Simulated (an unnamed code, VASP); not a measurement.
# Cross-check of P2WS2 (2H-WS2 under blue phosphorene, AA') between VASP and the unnamed code

Wanted: the spread between two codes on one cell, functional and k mesh. Of the first pair: The structure shown is the start of the unnamed-code relaxation below; VASP solves that cell, so the two are compared at the walk's first step.

Main program and level: unnamed code; plane waves, with VASP 6.6.1 beside it; PBE with D3(BJ).

## (1) The starting structure

The cell holds 5 atoms: 2 S, 1 W and 2 P. Its edges and angles: a = 3.230 Å, b = 3.230 Å, c = 46.616 Å, α = 90.0°, β = 90.0°, γ = 120.0°. Vacuum lies along c.

## (2) the unnamed code: relaxation, PBE with D3(BJ)

The unnamed code runs on its default PAW (the set named soft_2) files.

The two programs are compared at the cell with which this relaxation starts, whose forces are those of its first step.

input.yaml

```yaml
crystal:
  lattice:
    - [3.23, 0.0, 0.0]
    - [-1.615, 2.7972620542, 0.0]
    - [0.0, 0.0, 46.6156202329]
  atoms:
    - { symbol: S, position: [0.3333333333, 0.6666666667, 0.4161695136] }
    - { symbol: W, position: [0.0, 0.0, 0.4534490802] }
    - { symbol: S, position: [0.3333333333, 0.6666666667, 0.4907286467] }
    - { symbol: P, position: [0.6666666667, 0.3333333333, 0.5572299607] }
    - { symbol: P, position: [0.0, 0.0, 0.5838304864] }
  periodic: [true, true, false]
kpoints:
  mp_grid: { grid: [12, 12, 1] }
hamiltonian:
  xc: pbe
  dispersion: d3bj
scf:
  occupations: { method: fermi_dirac, width: 0.05 }
  convergence: { dr2_threshold: 1.0e-09 }
relax:
  f_tol: 0.004
  max_steps: 90
  cell: {}
output:
  write_potential: true
  write_density: true
  volumetric_format: npy
```

Launch:

```bash
$ dft run input.yaml --threads 2 --pin off --max-ram 4096MiB --backend cpu --events-out ev --progress --plain --runs-dir out
```

Numbers of over 12 decimals in the logs are rounded to 6 here.

Output:

```text
Warning: relax.cell: scf.convergence.dr2_threshold = 1e-9 eV is looser than the 1.57531754963e-10 eV advised for a relaxation that steers and ends on the stress (1e-10 eV for each atom of the cell: 5, times the square of relax.cell.stress_2d_tol = 0.05 N/m over 17.8 Å (the atoms' height at the walk's start and 5 Å past either face), 2.807e-2 GPa, over a crystal's default 0.05). What an SCF threshold leaves in a stress goes as its square root, and in the free energy as the threshold itself, and one threshold admits the most on a small cell: [figures from the program's tests cut] Set scf.convergence.dr2_threshold to 1.57531754963e-10 eV or tighter. [rest of the remark cut]
Engine: dft, aarch64-unknown-linux-gnu
Pseudopotentials: kind: paw
Pseudopotential: S, paw, valence charge 6, recommended cutoff 420 eV (normal), S.paw
Pseudopotential: W, paw, valence charge 14, recommended cutoff 420 eV (normal), W.paw
Pseudopotential: P, paw, valence charge 5, recommended cutoff 420 eV (normal), P.paw
Functional definition: PBE
  parameter kappa = 0.804
  parameter beta = 0.066725
  exchange = pbe_x(kappa = kappa, mu = beta*pi^2/3)
  correlation = pbe_c(beta = beta)
Crystal: 5 atoms, lattice volume = 421.179 Å³
Basis set: ecut = 420 eV, 8411 PW (Γ), exchange–correlation on 48×48×640 points (8 copies of the dense FFT grid, shifted against one another)
Bands: 23, of which v1, the nominal top of the filled ones, is band 18 counted from 1 (17 counted from 0)
Symmetry: 6 space group operations
Space group: P3m1 (ITA 156), of the structure as read, at distance tolerance 7.5e-5 Å
k-points: 19 of 144 (time reversal used)
Non-local potential: S, projectors of the file, l = 0: 2, l = 1: 2, l = 2: 2
Non-local potential: W, projectors of the file, l = 0: 3, l = 1: 2, l = 2: 2, l = 3: 1
Non-local potential: P, projectors of the file, l = 0: 2, l = 1: 2, l = 2: 2
PAW form: soft (Blöchl's): semilocal exchange-correlation on the pseudo side does not see the compensation charge
PAW one-centre angular grid: S, 110 points (default); XC on 64 Gauss nodes
PAW one-centre angular grid: W, 590 points (default); XC on 64 Gauss nodes
PAW one-centre angular grid: P, 110 points (default); XC on 64 Gauss nodes
Initial density: superposition of atomic densities (neutral atoms: chi_scale 0, normalization atom), corrected by the library's trained network
Initial wavefunctions: pseudopotential atomic-orbital guess
Functional: x = pbe(κ = 0.804, μ = 0.219515), c = pbe(β = 0.066725)
SCF iter   1: F=—  HF=-13703.681402 eV  |F-HF|=—  |Δ(HF+E_count)|=         —  Δρ=2.10e-3  dr2=4.51e-2  ethr=1.77e-3  ⟨swp⟩=15.9  Hψ=3965  notcnv=0
preconditioner: auto → Resta (q_TF=auto, 1.811 Å⁻¹)  ε∞=2.4  [insulator: Δε(μ)=1.405 eV  Ē_g=7.966 eV  σ=0.050 eV  W_gap=1.00  n_scr=26 (ndim 8)  ℏωp=9.6 eV  f_vac=0.745  D(μ)=0.00/eV (n_scr^D=0)  ε∞_Penn≈2.4  vacuum switching on, ρ_ref=4.6e-3 e/Å³]
SCF iter   2: F=—  HF=-13703.692893 eV  |F-HF|=—  |Δ(HF+E_count)|=   1.15e-2  Δρ=1.90e-3  dr2=1.24e-1  ethr=1.25e-4  ⟨swp⟩=4.7  Hψ=1251  notcnv=0  defer=3
SCF iter   3: F=—  HF=-13703.684725 eV  |F-HF|=—  |Δ(HF+E_count)|=   8.17e-3  Δρ=9.24e-4  dr2=8.93e-3  ethr=1.25e-4  ⟨swp⟩=2.8  Hψ=770  notcnv=0  defer=3
SCF iter   4: F=—  HF=-13703.686035 eV  |F-HF|=—  |Δ(HF+E_count)|=   1.31e-3  Δρ=4.53e-4  dr2=3.04e-3  ethr=2.48e-5  ⟨swp⟩=2.7  Hψ=870  notcnv=0  defer=3
SCF iter   5: F=—  HF=-13703.685837 eV  |F-HF|=—  |Δ(HF+E_count)|=   1.98e-4  Δρ=1.16e-4  dr2=6.75e-5  ethr=8.46e-6  ⟨swp⟩=2.9  Hψ=677  notcnv=0  defer=3
SCF iter   6: F=—  HF=-13703.685907 eV  |F-HF|=—  |Δ(HF+E_count)|=   7.06e-5  Δρ=6.58e-5  dr2=4.03e-5  ethr=1.88e-7  ⟨swp⟩=3.2  Hψ=984  notcnv=0  defer=3
SCF iter   7: F=—  HF=-13703.685907 eV  |F-HF|=—  |Δ(HF+E_count)|=   9.05e-8  Δρ=2.19e-5  dr2=4.03e-6  ethr=1.12e-7  ⟨swp⟩=2.6  Hψ=715  notcnv=0  defer=3
SCF iter   8: F=—  HF=-13703.685909 eV  |F-HF|=—  |Δ(HF+E_count)|=   1.44e-6  Δρ=6.59e-6  dr2=2.49e-7  ethr=1.12e-8  ⟨swp⟩=3.2  Hψ=874  notcnv=0  defer=3
SCF iter   9: F=—  HF=-13703.685868 eV  |F-HF|=—  |Δ(HF+E_count)|=   4.10e-5  Δρ=2.45e-6  dr2=3.07e-8  ethr=6.91e-10  ⟨swp⟩=3.3  Hψ=946  notcnv=0  defer=3
SCF iter  10: F=—  HF=-13703.685868 eV  |F-HF|=—  |Δ(HF+E_count)|=   6.57e-8  Δρ=4.19e-7  dr2=1.21e-9  ethr=8.52e-11  ⟨swp⟩=3.2  Hψ=878  notcnv=0  defer=3
[...]
SCF iter   5: F=—  HF=-13704.287225 eV  |F-HF|=—  |Δ(HF+E_count)|=   4.40e-5  Δρ=3.55e-6  dr2=4.88e-8  ethr=1.69e-9  ⟨swp⟩=3.2  Hψ=909  notcnv=0
SCF iter   6: F=—  HF=-13704.287225 eV  |F-HF|=—  |Δ(HF+E_count)|=   1.27e-8  Δρ=2.79e-6  dr2=5.49e-8  ethr=1.36e-10  ⟨swp⟩=3.1  Hψ=993  notcnv=0
SCF iter   7: F=—  HF=-13704.287225 eV  |F-HF|=—  |Δ(HF+E_count)|=   1.35e-8  Δρ=4.22e-7  dr2=1.44e-9  ethr=1.36e-10  ⟨swp⟩=3.2  Hψ=877  notcnv=0
SCF iter   8: F=-13704.287225 eV  HF=-13704.287225 eV  |F-HF|=4.33e-10  |Δ(HF+E_count)|=  3.06e-10  Δρ=2.33e-7  dr2=5.97e-10  ethr=2.78e-12  ⟨swp⟩=13.4  Hψ=3957  notcnv=0
SCF 7 converged in 8 iterations: F = -13704.287225 eV  dr2 = 5.97e-10
relax step   7: F+E_penalty+E_count = -13704.28722549 eV  Δ(F+E_penalty+E_count) = -5.098e-6 eV  max|allowed force component| = 3.252e-3 eV/Å  Δτ_max = 0.0021 Å  P = -0.010 N/m  Ω = 411.601 Å³  energy of the carried Pulay correction = +2.986e-4 eV  fix = [c, alpha, beta]  reactions: c -0.000 N/m  (8 SCF iters, accepted)
Initial wavefunctions: pseudopotential atomic-orbital guess (no wavefunctions were taken with the density)
iter 1 solved again at ethr=1.14e-7 eV; its pass at ethr=3.10e-3 eV (dr2=4.10e-5 eV) is discarded
SCF iter   1: F=—  HF=-13704.286960 eV  |F-HF|=—  |Δ(HF+E_count)|=         —  Δρ=1.47e-5  dr2=1.25e-7  ethr=1.14e-7  ⟨swp⟩=6.9  Hψ=6700  notcnv=0
preconditioner: auto → Resta (q_TF=auto, 1.818 Å⁻¹)  ε∞=2.3  [insulator: Δε(μ)=1.200 eV  Ē_g=8.523 eV  σ=0.050 eV  W_gap=1.00  n_scr=26 (ndim 8)  ℏωp=9.7 eV  f_vac=0.751  D(μ)=0.00/eV (n_scr^D=0)  ε∞_Penn≈2.3  vacuum switching on, ρ_ref=5.3e-3 e/Å³]
SCF iter   2: F=—  HF=-13704.286925 eV  |F-HF|=—  |Δ(HF+E_count)|=   3.54e-5  Δρ=7.41e-6  dr2=3.42e-8  ethr=3.46e-10  ⟨swp⟩=3.9  Hψ=1237  notcnv=0
SCF iter   3: F=—  HF=-13704.286925 eV  |F-HF|=—  |Δ(HF+E_count)|=   4.87e-8  Δρ=2.11e-6  dr2=5.97e-8  ethr=9.51e-11  ⟨swp⟩=2.9  Hψ=917  notcnv=0
SCF iter   4: F=—  HF=-13704.286925 eV  |F-HF|=—  |Δ(HF+E_count)|=   6.82e-9  Δρ=5.09e-7  dr2=1.00e-9  ethr=9.51e-11  ⟨swp⟩=2.6  Hψ=716  notcnv=0
SCF iter   5: F=-13704.286925 eV  HF=-13704.286925 eV  |F-HF|=4.75e-10  |Δ(HF+E_count)|=  3.13e-10  Δρ=2.76e-7  dr2=6.04e-10  ethr=2.78e-12  ⟨swp⟩=17.0  Hψ=4403  notcnv=0
SCF 8 converged in 5 iterations: F = -13704.286925 eV  dr2 = 6.04e-10
relax step   8: F+E_penalty+E_count = -13704.28692507 eV  Δ(F+E_penalty+E_count) = +3.004e-4 eV  max|allowed force component| = 3.189e-3 eV/Å  Δτ_max = 0.0000 Å  P = -0.012 N/m  Ω = 411.601 Å³  fix = [c, alpha, beta]  reactions: c -0.000 N/m  stress off target by 1.16e-2 N/m on what of the cell is left free  SCF on the basis re-selected at this cell (its energy is not comparable with the rows above)  (5 SCF iters)
basis re-selected at this cell: Δ(F+E_penalty+E_count) = +3.004e-4 eV, ΔP = -0.002 N/m vs the last step (what re-selecting the basis moved, of the pressure what is left beyond the Pulay correction that the steps carried, after the strain that the cell walked since its last selection, with what the two solves' SCF thresholds leave and, on support functions, any second-order correction that the steps lacked; it is no m [...]
WARN: The output density's exchange-correlation potential varies sharply where the density is thin. Do not read a vacuum level from v_tot or v_xc, or from such a field of the output density. On a cell that repeats whose density bears no net charge and no dipole along the vacuum's axis use v_es (v_loc + v_h of the components); under efield.dipole_correction with no amplitude use v_es + v_field, which holds any externa [...]
SCF converged after 5 iterations
Free energy (F): -13704.286925 eV
Harris-Foulkes:  -13704.286925 eV  (|F-HF|=4.75e-10)
Internal energy: -13704.286925 eV  (E = F + TS)
E sigma→0 (E₀):  -13704.286925 eV
Entropy (-TS):   -0.000000 eV (-0.000 meV/atom)
Fermi energy:    -4.824986 eV
--- Per-component energies (eV) ---
  E_band       = -737.493724
  E_kinetic    = 806.315311
  E_local      = -117296.674009  (includes V_loc(G=0)·N_el)
  E_nonlocal   = 125.588266
  E_hartree    = 58156.630936
  E_xc         = -584.595179
  E_vxc        = -535.801126  (∫ρ·V_xc dr)
  E_paw        = -10901.837523  (= ΣΔE_a)
  E_vpaw       = -150.183179  (= ΣTr[D̂ρ^β])
  E_aug_tail   = -0.000054  (compensation charges beyond the density's cutoff)
  E_ewald      = 55991.917975
  E_disp       = -1.632647  (pairwise vdW)
  E_smearing   = -0.000000  (= −TS)
  E_closure    = 0.000000  (closes the sum)
  Σ components = -13704.286925   (vs F -13704.286925, Δ=0.00e0)
--- Forces (eV/Å), atoms counted from 1 ---
  atom   1  S      0.00000000    -0.00000000    -0.00004423
  atom   2  W      0.00000000     0.00000000     0.00058403
  atom   3  S      0.00000000     0.00000000    -0.00038852
  atom   4  P      0.00000000    -0.00000000     0.00304309
  atom   5  P     -0.00000000     0.00000000    -0.00318814
  max |Σ_I F_I| component: 6.23e-6 eV/Å
--- 2D stress c σ (N/m, compression-positive) ---
       -0.011573      -0.000000      -0.000000
       -0.000000      -0.011573      -0.000000
       -0.000000      -0.000000      -0.000000
  P = ½ c Tr σ = -0.0116 N/m
--- Band table (eV; the first three rows and the last of 19) ---
  k-point 0: bands = [... 14 lower, -6.5799, -5.9843, -5.9843, -5.3908, -2.8673, -2.8673, -2.6967, -2.6967, ... 1 higher]
  k-point 1: bands = [... 14 lower, -6.9244, -6.4915, -6.2644, -5.4806, -2.9569, -2.9211, -2.7988, -2.6532, ... 1 higher]
  k-point 2: bands = [... 14 lower, -7.3206, -6.8573, -6.4205, -5.8067, -3.2598, -3.0181, -2.9818, -2.8773, ... 1 higher]
  k-point 18: bands = [... 14 lower, -8.1186, -8.0274, -7.9693, -5.7159, -4.1908, -3.9520, -2.4081, -1.6838, ... 1 higher]
  the weakly bound empty levels are not read free of the cell's end (no_gap_told)
--- Relaxed structure (7 steps of the walk, 7 accepted, 1 SCFs on fresh bases) ---
  F+E_penalty+E_count = -13704.28692507 eV   max|allowed force component| = 3.189e-3 eV/Å   (the final SCF, on the basis selected at the relaxed cell)
  cell:  # Å, volume = 411.6010 Å³
    - [3.193060, 0, 0]
    - [-1.596530, 2.765271, 0]
    - [0, 0, 46.6156202329]
  atoms:
    - { symbol: S, position: [0.333333, 0.666667, 0.421245] }
    - { symbol: W, position: [-1.1899128950296729e-17, -2.3684757860264046e-17, 0.454808] }
    - { symbol: S, position: [0.333333, 0.666667, 0.488311] }
    - { symbol: P, position: [0.666667, 0.333333, 0.555039] }
    - { symbol: P, position: [-1.870327307306532e-17, -2.3684757860264046e-17, 0.582005] }
```

It took 95 s on 2 threads of Arm Neoverse V1, shared host; peak memory 0.64 GiB.

The column dr2 measures how far the density is from self-consistency, as an energy; F and HF (Harris–Foulkes) agree once it is small.

## (3) VASP: single point, PBE with D3(BJ), start cell, pair 1

The same cell, functional, mesh and smearing now go to VASP, with its own data sets.

Lines of VASP's logs that name or quote its potential files are left out.

INCAR

```
SYSTEM = P2WS2
PREC = Accurate
ENCUT = 520
EDIFF = 1E-06
NELM = 120
ISMEAR = -1
SIGMA = 0.05
LREAL = .FALSE.
ALGO = Normal
GGA = PE
IVDW = 12
NBANDS = 20
LASPH = .TRUE.
LORBIT = 11
LWAVE = .FALSE.
LCHARG = .FALSE.
ISIF = 2
LDIPOL = .TRUE.
IDIPOL = 3
DIPOL = 0.5 0.5 0.5
LVHAR = .TRUE.
GGA_COMPAT = .FALSE.
EFERMI = MIDGAP
NELMDL = -8
KPAR = 2
```

POSCAR

```
P2WS2
1.0
    3.2300000000      0.0000000000      0.0000000000
   -1.6150000000      2.7972620000      0.0000000000
    0.0000000000      0.0000000000     46.6156200000
S W P
2 1 2
Direct
    0.3333333333      0.6666666667      0.4161695157
    0.3333333333      0.6666666667      0.4907286442
    0.0000000000      0.0000000000      0.4534490799
    0.6666666667      0.3333333333      0.5572299585
    0.0000000000      0.0000000000      0.5838304843
```

KPOINTS

```
Automatic mesh
0
Gamma
12 12 1
0 0 0
```

The projector-augmented-wave data sets are S, W and P (PBE family, release 64).

Launch:

```bash
$ mpirun -np 2 vasp_std
```

Output:

```text
[banner, memory and clock lines left out]
running    2 mpi-ranks, on    1 nodes
 distrk:  each k-point on    1 cores,    2 groups
 distr:  one band on    1 cores,    1 groups

 POSCAR found type information on POSCAR S W P
 POSCAR found :  3 types and       5 ions
 LDA part: xc-table for (Slater+PW92), standard interpolation
 POSCAR, INCAR and KPOINTS ok, starting setup
 FFT: planning ... GRIDC
 FFT: planning ... GRID_SOFT
 FFT: planning ... GRID
 WAVECAR not read
 entering main loop
       N       E                     dE             d eps       ncg     rms          rms(c)
DAV:   1     0.220142276248E+03    0.22014E+03   -0.87585E+03   776   0.982E+02
DAV:   2    -0.206244390784E+01   -0.22220E+03   -0.20923E+03  1180   0.183E+02
DAV:   3    -0.346979543301E+02   -0.32636E+02   -0.32422E+02   948   0.840E+01
DAV:   4    -0.356822368423E+02   -0.98428E+00   -0.97974E+00  1148   0.179E+01
DAV:   5    -0.357034687397E+02   -0.21232E-01   -0.21189E-01  1132   0.257E+00
DAV:   6    -0.357042004654E+02   -0.73173E-03   -0.73132E-03  1164   0.442E-01
DAV:   7    -0.357042178352E+02   -0.17370E-04   -0.17356E-04  1184   0.573E-02
DAV:   8    -0.357042184698E+02   -0.63456E-06   -0.63467E-06  1108   0.847E-03    0.222E+01
DAV:   9    -0.342577496136E+02    0.14465E+01   -0.74771E+00  1104   0.144E+01    0.107E+01
DAV:  10    -0.341206971499E+02    0.13705E+00   -0.57705E+00  1028   0.132E+01    0.679E+00
DAV:  11    -0.338006632495E+02    0.32003E+00   -0.66097E-01  1004   0.549E+00    0.100E+00
DAV:  12    -0.338027127494E+02   -0.20495E-02   -0.11902E-01   972   0.186E+00    0.494E-01
DAV:  13    -0.337995249223E+02    0.31878E-02   -0.14304E-02  1040   0.811E-01    0.268E-01
DAV:  14    -0.337993900447E+02    0.13488E-03   -0.14185E-03   984   0.236E-01    0.968E-02
[...]
DAV:  21    -0.337994414799E+02   -0.27746E-04   -0.29489E-06   884   0.566E-03    0.150E-03
DAV:  22    -0.337994572916E+02   -0.15812E-04   -0.76250E-07   740   0.312E-03    0.132E-03
DAV:  23    -0.337994681988E+02   -0.10907E-04   -0.11613E-07   592   0.163E-03    0.653E-04
DAV:  24    -0.337994781470E+02   -0.99482E-05   -0.28643E-07   704   0.138E-03    0.427E-04
DAV:  25    -0.337994828789E+02   -0.47319E-05   -0.93098E-08   592   0.840E-04    0.251E-04
DAV:  26    -0.337994853666E+02   -0.24877E-05   -0.50416E-08   528   0.567E-04    0.167E-04
DAV:  27    -0.337994864399E+02   -0.10733E-05   -0.17284E-08   444   0.345E-04    0.828E-05
DAV:  28    -0.337994869770E+02   -0.53716E-06   -0.13470E-08   464   0.247E-04
   1 F= -.35349408E+02 E0= -.35349408E+02  d E =-.313762E-06
```

Hardware: 2 MPI ranks of Intel Xeon 6975P-C (Granite Rapids), shared host.

OUTCAR, selected parts (step 3):

```text
ion  position               nearest neighbor table
   1  0.333  0.667  0.416-   3 2.55   3 2.55   3 2.55
   2  0.333  0.667  0.491-   3 2.55   3 2.55   3 2.55
   3  0.000  0.000  0.453-   1 2.55   2 2.55   1 2.55   1 2.55   2 2.55   2 2.55
   4  0.667  0.333  0.557-   5 2.24   5 2.24   5 2.24
   5  0.000  0.000  0.584-   4 2.24   4 2.24   4 2.24

  LATTYP: Found a hexagonal cell.
 ALAT       =     3.2300000000
 C/A-ratio  =    14.4320804954

 Subroutine GETGRP returns: Found  6 space group operations
 (whereof  6 operations were pure point group operations)

The static configuration has the point symmetry C_3v.

 Found     19 irreducible k-points:

   k-points           NKPTS =     19   k-points in BZ     NKDIM =     19   number of bands    NBANDS=     20

   dimension x,y,z NGX =    24 NGY =   24 NGZ =  350
   dimension x,y,z NGXF=    48 NGYF=   48 NGZF=  700

   ENCUT  =  520.0 eV  38.22 Ry    6.18 a.u.   6.01  6.01 86.67*2*pi/ulx,y,z

   NELECT =      28.0000    total number of electrons

 k-points in reciprocal lattice and weights: Automatic mesh
   0.00000000  0.00000000  0.00000000       0.007
   0.08333333  0.00000000  0.00000000       0.042
   0.16666667  0.00000000  0.00000000       0.042
   0.25000000  0.00000000  0.00000000       0.042
   0.33333333  0.00000000  0.00000000       0.042
   0.41666667 -0.00000000  0.00000000       0.042
   0.50000000  0.00000000  0.00000000       0.021
   0.08333333  0.08333333  0.00000000       0.042
   0.16666667  0.08333333  0.00000000       0.083
[...]
0.33333333  0.25000000  0.00000000       0.083
   0.33333333  0.33333333  0.00000000       0.014

 dipolmoment           0.000000      0.000000     -0.006530 electrons x Angstroem

 average (electrostatic) potential at core
       1 -94.5159       2 -94.5444       3 -49.2217       4 -91.8084       5 -91.8045

 E-fermi :  -2.4504

 k-point     1 :       0.0000    0.0000    0.0000
  band No.  band energies     occupation
    ...
     10      -4.1017      2.00000
     11      -4.1017      2.00000
     12      -3.7483      2.00000
     13      -3.7483      2.00000
     14      -3.2294      2.00000
     15      -0.6928      0.00000
     16      -0.6928      0.00000
     17      -0.4803      0.00000
     18      -0.4803      0.00000
     19       0.3142      0.00000
    ...

 k-point     2 :       0.0833    0.0000    0.0000
  band No.  band energies     occupation
    ...
     10      -4.3232      2.00000
     11      -4.2684      2.00000
     12      -4.0299      2.00000
     13      -4.0133      2.00000
     14      -3.2651      2.00000
     15      -0.9334      0.00000
     16      -0.7639      0.00000
     17      -0.5817      0.00000
     18      -0.3288      0.00000
     19       0.0195      0.00000
    ...

 k-point     3 :       0.1667    0.0000    0.0000
  band No.  band energies     occupation
    ...
     10      -4.6573      2.00000
     11      -4.6405      2.00000
     12      -4.5752      2.00000
     13      -4.0022      2.00000
     14      -3.4400      2.00000
     15      -1.2864      0.00000
     16      -0.9097      0.00000
     17      -0.6860      0.00000
     18      -0.5704      0.00000
     19       0.0021      0.00000
    ...

 Edisp (eV)   -1.54992

  Total      -4.90451    -4.90451   -10.25263    -0.00000     0.00000     0.00000
  in kB     -18.65689   -18.65689   -39.00125    -0.00000     0.00000     0.00000
  external pressure =      -25.44 kB  Pullay stress =        0.00 kB

  energy-cutoff  :      520.00
  volume of cell :      421.18
      direct lattice vectors                 reciprocal lattice vectors
     3.230000000  0.000000000  0.000000000     0.309597523  0.178746217  0.000000000
    -1.615000000  2.797262000  0.000000000     0.000000000  0.357492434  0.000000000
     0.000000000  0.000000000 46.615620000     0.000000000  0.000000000  0.021452037

 POSITION                                       TOTAL-FORCE (eV/Angst)
 -----------------------------------------------------------------------------------
     -0.00000      1.86484     19.40000         0.000000      0.000000      2.932040
     -0.00000      1.86484     22.87562        -0.000000      0.000000     -2.925534
      0.00000      0.00000     21.13781         0.000000      0.000000      0.013255
      1.61500      0.93242     25.97562        -0.000000     -0.000000     -0.062550
      0.00000      0.00000     27.21562         0.000000      0.000000      0.042789
 -----------------------------------------------------------------------------------
    total drift:                                0.000000      0.000000      0.000023

  FREE ENERGIE OF THE ION-ELECTRON SYSTEM (eV)
  ---------------------------------------------------
  free  energy   TOTEN  =       -35.3494084336 eV

  energy  without entropy=      -35.3494081198  energy(sigma->0) =      -35.34940828

 vacuum level on the upper side and lower side of the slab         2.403         2.534

 total charge
# of ion       s       p       d       tot
------------------------------------------
    1        1.364   2.273   0.000   3.638
    2        1.367   2.275   0.000   3.642
    3        0.497   0.559   3.929   4.985
    4        1.098   1.369   0.000   2.466
    5        1.094   1.372   0.000   2.466
--------------------------------------------------
tot          5.420   7.848   3.929  17.197

[... 3 further parts left out ...]
```

[end of part 1 of 2]

[Lines on the potential files, build, host, timing and source positions are cut from VASP's logs without a mark.]

[Logs are printed without paths, hosts, clocks, repeated set-up lines and the standing remarks that a program may print on its own settings, such as how far it seeks lower states.]

[Hosts, paths, dates, database ids (printed as entryN), source tags and the programs' standing remarks are cut or masked in the printed files.]

[VASP runs that did not converge can be left out without a line of their own.]
